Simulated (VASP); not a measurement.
All values below come from PBE GGA, VASP's PBE PAW potentials (set 64) (plane waves; VASP 6.6.1).

VASP ran on this input.

**INCAR**
```
! general
SYSTEM   =  MoP
PREC     =  Accurate
ENCUT    =  400
LREAL    =  .FALSE.   ! projection in real space or not
LASPH    =  .TRUE.   ! aspherical one-centre terms

! electronic loop
EDIFF    =  1E-6
NELM     =  100
ALGO     =  Normal   ! blocked Davidson
LMAXMIX  =  4   ! l cut-off of mixed one-centre charges

! smearing
ISMEAR   =  1
SIGMA    =  0.1   ! width (eV)

! functional
GGA      =  PE   ! PBE

! ions
IBRION   =  2
NSW      =  40
ISIF     =  3   ! ions, shape and volume
EDIFFG   =  -0.01

! output
LWAVE    =  .FALSE.
LCHARG   =  .FALSE.
```

File KPOINTS:
```
Regular mesh
0
gamma
  10 10 9
0 0 0
```

**POSCAR**
```
MoP
1
    3.2347600000     0.0000000000     0.0000000000
   -1.6173800000     2.8013840000     0.0000000000
    0.0000000000     0.0000000000     3.1822800000
Mo P
1 1
Direct
  0.0000000000   0.0000000000   0.0000000000
  0.3333330000   0.6666670000   0.5000000000
```

POTCAR, in this order: Mo_sv P (PBE.64 set). Program: vasp_std.

The resulting files:

OSZICAR:
```
       N       E                     dE             d eps       ncg     rms          rms(c)
DAV:   1     0.100008983758E+03    0.10001E+03   -0.88341E+03  1820   0.115E+03
DAV:   2    -0.161687916823E+02   -0.11618E+03   -0.11338E+03  2200   0.320E+02
DAV:   3    -0.186610496070E+02   -0.24923E+01   -0.24300E+01  2298   0.444E+01
DAV:   4    -0.186777668547E+02   -0.16717E-01   -0.16714E-01  1995   0.385E+00
DAV:   5    -0.186779347715E+02   -0.16792E-03   -0.16791E-03  2290   0.354E-01    0.216E+01
DAV:   6    -0.177199662773E+02    0.95797E+00   -0.49623E+00  2080   0.198E+01    0.519E+00
DAV:   7    -0.176811337361E+02    0.38833E-01   -0.24310E-01  1860   0.441E+00    0.394E+00
DAV:   8    -0.176705469149E+02    0.10587E-01   -0.32877E-02  2095   0.166E+00    0.333E-01
DAV:   9    -0.176704885885E+02    0.58326E-04   -0.66749E-04  2075   0.276E-01    0.187E-01
DAV:  10    -0.176705281787E+02   -0.39590E-04   -0.22650E-04  2055   0.164E-01    0.280E-02
DAV:  11    -0.176705272957E+02    0.88305E-06   -0.21943E-05  1960   0.497E-02    0.122E-02
DAV:  12    -0.176705267307E+02    0.56492E-06   -0.17190E-06  1315   0.111E-02
   1 F= -.17670527E+02 E0= -.17670590E+02  d E =-.176705E+02
       N       E                     dE             d eps       ncg     rms          rms(c)
DAV:   1    -0.177345599624E+02   -0.64033E-01   -0.16255E+00  1920   0.160E+01    0.283E+00
DAV:   2    -0.176742818258E+02    0.60278E-01   -0.30849E-01  1915   0.564E+00    0.499E-01
DAV:   3    -0.176691076100E+02    0.51742E-02   -0.11603E-02  1840   0.831E-01    0.231E-01
DAV:   4    -0.176682041131E+02    0.90350E-03   -0.47356E-03  1985   0.642E-01    0.142E-01
DAV:   5    -0.176682349034E+02   -0.30790E-04   -0.99229E-05  2175   0.915E-02    0.891E-02
DAV:   6    -0.176682414474E+02   -0.65441E-05   -0.40843E-05  1975   0.502E-02    0.695E-03
DAV:   7    -0.176682409168E+02    0.53061E-06   -0.84307E-07  1392   0.839E-03
   2 F= -.17668241E+02 E0= -.17668301E+02  d E =0.228581E-02
       N       E                     dE             d eps       ncg     rms          rms(c)
DAV:   1    -0.177006206733E+02   -0.32379E-01   -0.72873E-01  1920   0.107E+01    0.201E+00
DAV:   2    -0.176735981671E+02    0.27023E-01   -0.12481E-01  1910   0.367E+00    0.336E-01
DAV:   3    -0.176715895079E+02    0.20087E-02   -0.41813E-03  1860   0.523E-01    0.162E-01
DAV:   4    -0.176712054889E+02    0.38402E-03   -0.19773E-03  2020   0.424E-01    0.114E-01
DAV:   5    -0.176712344910E+02   -0.29002E-04   -0.30404E-05  2135   0.521E-02    0.624E-02
DAV:   6    -0.176712483596E+02   -0.13869E-04   -0.17908E-05  1990   0.333E-02    0.473E-03
DAV:   7    -0.176712488422E+02   -0.48264E-06   -0.38975E-07  1085   0.544E-03
   3 F= -.17671249E+02 E0= -.17671309E+02  d E =-.722112E-03
```

**OUTCAR**
```
------------------------ aborting loop because EDIFF is reached ----------------------------------------
  FORCE on cell =-STRESS in cart. coord.  units (eV):
  Direction    XX          YY          ZZ          XY          YZ          ZX
  --------------------------------------------------------------------------------------
  Total       -0.0094187     -0.0094187      0.0109975      0.0000000     -0.0000000      0.0000000
  in kB       -0.5203402     -0.5203401      0.6075615      0.0000000     -0.0000000      0.0000000
  external PRESSURE =      -0.1443729 kB  Pullay stress =       0.0000000 kB
  volume of cell :       29.00
      direct lattice vectors                 reciprocal lattice vectors
     3.239723871  0.000000000 -0.000000000     0.308668282  0.178209737  0.000000000
    -1.619861935  2.805682837  0.000000000     0.000000000  0.356419474  0.000000000
     0.000000000  0.000000000  3.190561884     0.000000000  0.000000000  0.313424417
  FREE ENERGIE OF THE ION-ELECTRON SYSTEM (eV)
  ---------------------------------------------------
  free  energy   TOTEN  =       -17.6712488422 eV

  energy  without entropy=      -17.6714293071  energy(sigma->0) =      -17.67130900

 reached required accuracy - stopping structural energy minimisation
```
(Selected blocks of OUTCAR.)

**CONTCAR**
```
MoP
   1.00000000000000
     3.2397238706515008    0.0000000000000000   -0.0000000000000000
    -1.6198619353257504    2.8056828365424158    0.0000000000000000
     0.0000000000000000    0.0000000000000000    3.1905618840365602
  Mo              P
     1     1
Direct
     0.0000000000000000    0.0000000000000000    0.0000000000000000
     0.3333330000000032    0.6666669999999968    0.5000000000000000
```

The structure comes from a computed database's MoP entry (P-6m2); how it stands against other phases isn't given here. This run relaxes it. Symmetry was kept, so distortions that lower it aren't found. The electron count is odd and the run is not spin-polarised, which forces a metal.
